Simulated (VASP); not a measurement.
Set up this calculation in VASP 6.6.1, as the native input.

* Task: single point
* Functional: optB86b-vdW
* Potentials or basis: VASP PAW PBE potentials, release 64 (Cu, C)
* Cutoff: 520 eV
* k mesh: 12 × 12 × 1
* Occupations: fermi-dirac, width 0.05 eV
* Spin: no spin polarisation
* Further INCAR settings: ALGO = Normal; EDIFF = 1e-06

The structure of Cu5C2 lies in POSCAR:

```
Cu5C2
1.0
    2.5560000000      0.0000000000      0.0000000000
   -1.2780000000      2.2135609321      0.0000000000
    0.0000000000      0.0000000000     29.3480000000
Cu C
5 2
Direct
    0.0000000000      0.0000000000      0.2214801690
    0.3333333333      0.6666666667      0.2925923402
    0.6666666667      0.3333333333      0.3637045114
    0.0000000000      0.0000000000      0.4348166826
    0.3333333333      0.6666666667      0.5059288538
    0.3333333333      0.6666666667      0.7785198310
    0.6666666667      0.3333333333      0.7785198310
```

The cell was built by a generator and needn't be a form met in nature.

One way to write it, as run:

INCAR

```
AGGAC = 0.0
ALGO = Normal
EDIFF = 1E-6
ENCUT = 520
GGA = MK
ISIF = 2
ISMEAR = -1
LASPH = True
LCHARG = False
LREAL = False
LUSE_VDW = True
LWAVE = False
NELM = 100
PARAM1 = 0.1234
PARAM2 = 1.0
PREC = Accurate
SIGMA = 0.05
```

KPOINTS

```
k-points
0
Gamma
  12 12 1
```

Potentials or basis: VASP PAW PBE potentials, release 64 (Cu, C).

Run with:

```console
$ cat potpaw_PBE.64/Cu/POTCAR potpaw_PBE.64/C/POTCAR > POTCAR
$ mpirun -np 1 vasp_std > vasp.out
```

It gave:

```
Largest force          : 0.122 eV/Å
Band gap on the k mesh : none (metal or under the smearing width)
```

Caveat: the PAW data sets were made with another functional, which shifts forces and pressure a little.

It took 9.4 min on 1 thread of Intel(R) Xeon(R) Platinum 8488C (Sapphire Rapids) (shared host), peak memory 0.76 GiB.
